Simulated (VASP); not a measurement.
An input for the unnamed code (written as the equivalent of a VASP run, and not itself run):

Unnamed-code input:
```yaml
crystal:
  lattice:
    - [0.0000000, 2.9886355, 2.9886355]
    - [2.9886355, 0.0000000, 2.9886355]
    - [2.9886355, 2.9886355, 0.0000000]
  atoms:
    - { symbol: Sr, position: [0.0000000, 0.0000000, 0.0000000] }
    - { symbol: S, position: [0.5000000, 0.5000000, 0.5000000] }
kpoints:
  mp_grid: { grid: [9, 9, 9] }
hamiltonian:
  xc: pbesol
  pseudopotentials: { kind: paw }
scf:
  occupations: { method: tetrahedron }
  max_iter: 100
output: { forces: true, stress: true, eigenvalues: true }
```

**Question.** Translate this input to VASP (INCAR, KPOINTS, POSCAR, choice of POTCAR).

**Answer.** One answer among several that fit: 
**POSCAR**
```
SrS
1
    0.0000000000     2.9886355367     2.9886355367
    2.9886355367     0.0000000000     2.9886355367
    2.9886355367     2.9886355367     0.0000000000
Sr S
1 1
Direct
  0.0000000000   0.0000000000   0.0000000000
  0.5000000000   0.5000000000   0.5000000000
```

File KPOINTS:
```
kpoints
0
G
  9 9 9
```

INCAR:
```
ALGO = Normal
EDIFF = 1E-7
ENCUT = 400
GGA = PS
ISIF = 2
ISMEAR = -5
LASPH = .True.
LCHARG = .True.
LMAXMIX = 4
LORBIT = 11
LREAL = .False.
LWAVE = .False.
NEDOS = 601
NELM = 100
PREC = Accurate
SYSTEM = SrS
```

POTCAR, in this order: Sr_sv S (PBE.64 set). Program: vasp_std.

Limits of the translation: each code has its own PAW files, so the cut-off isn't converted (ENCUT is set for VASP's; basis.ecutwfc is left out, and the unnamed code then takes the one that its files recommend); the unnamed code stops its SCF on the density residual and VASP on the energy change (EDIFF).

The structure was generated: SrS was put into the rock salt type (Fm-3m), which need not be its known phase. It was relaxed first, which changed the volume by -22 %.
